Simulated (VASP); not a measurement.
VASP input:

File KPOINTS:
```
Automatic mesh
0
Gamma
8 8 8
0 0 0
```

### INCAR
```
! general
SYSTEM  =  LiCl
PREC    =  Accurate
ENCUT   =  600
LREAL   =  .FALSE.
LASPH   =  .TRUE.

! electronic loop
EDIFF   =  1E-7
NELM    =  100
ALGO    =  Normal

! smearing
ISMEAR  =  0
SIGMA   =  0.05

! functional
GGA     =  PE

! ions
ISIF    =  2

! output
LWAVE   =  .FALSE.
LCHARG  =  .FALSE.
```

**POSCAR**
```
LiCl
2.62140
  0.0196078431   0.9803921569   0.9803921569
  0.9803921569   0.0196078431   0.9803921569
  1.0000000000   1.0000000000   0.0000000000
Li Cl
1 1
Cartesian
  0.0000000000   0.0000000000   0.0000000000
  1.0000000000   1.0000000000   0.9803921569
```

POTCAR, in this order: Li_sv Cl (PBE.64 set). Program: vasp_std.

Task: Translate this PBE calculation to the unnamed code.

Result: One equivalent input (not run):
Unnamed-code input:
```yaml
crystal:
  lattice:
    - [0.0514000, 2.5700000, 2.5700000]
    - [2.5700000, 0.0514000, 2.5700000]
    - [2.6214000, 2.6214000, 0.0000000]
  atoms:
    - { symbol: Li, position: [0.0000000, 0.0000000, 0.0000000] }
    - { symbol: Cl, position: [0.5000000, 0.5000000, 0.5000000] }
kpoints:
  mp_grid: { grid: [8, 8, 8] }
hamiltonian:
  xc: pbe
  pseudopotentials: { kind: paw }
scf:
  occupations: { method: gaussian, width: 0.05 }
  max_iter: 100
output: { forces: true, stress: true, eigenvalues: true }
```
The two are equivalent in intent, not identical: each code has its own PAW files, so the cut-off isn't converted (ENCUT is set for VASP's; basis.ecutwfc is left out, and the unnamed code then takes the one that its files recommend); the unnamed code stops its SCF on the density residual and VASP on the energy change (EDIFF).

The compound is LiCl in the rock salt structure. This cell was strained or had an atom moved on purpose.
